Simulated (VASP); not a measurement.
Consider the following.

```
NbO
1.0
    2.92873     0.00000     0.00000
   -1.46437     2.53636     0.00000
    0.00000     0.00000     6.79107
Nb O
2 2
Direct
  0.33333   0.66667   0.03771
  0.66667   0.33333   0.53771
  0.33333   0.66667   0.33729
  0.66667   0.33333   0.83729
```

Calculation: r2SCAN meta-GGA, VASP's PBE PAW potentials (set 64) (plane waves; VASP). Numerical set-up: 520 eV cut-off, 13×13×5 Γ-centred mesh, tetrahedra with Blöchl corrections, potentials Nb_sv O.

The cores are frozen, which limits the accuracy of field gradients.

**Question.** Give the principal components of the electric field gradient (V/Å²) and the asymmetry η at each nucleus.

**Answer.** 
```csv
atom,Vxx,Vyy,Vzz,η
Nb1,41.0,41.0,-82.0,0.00
Nb2,41.0,41.0,-82.0,0.00
O3,-2.8,-2.8,5.6,0.00
O4,-2.8,-2.8,5.6,0.00
```

The structure was generated: NbO was put into the wurtzite type (P6_3mc), which need not be its known phase. It was relaxed first, which changed the volume by -33 %.
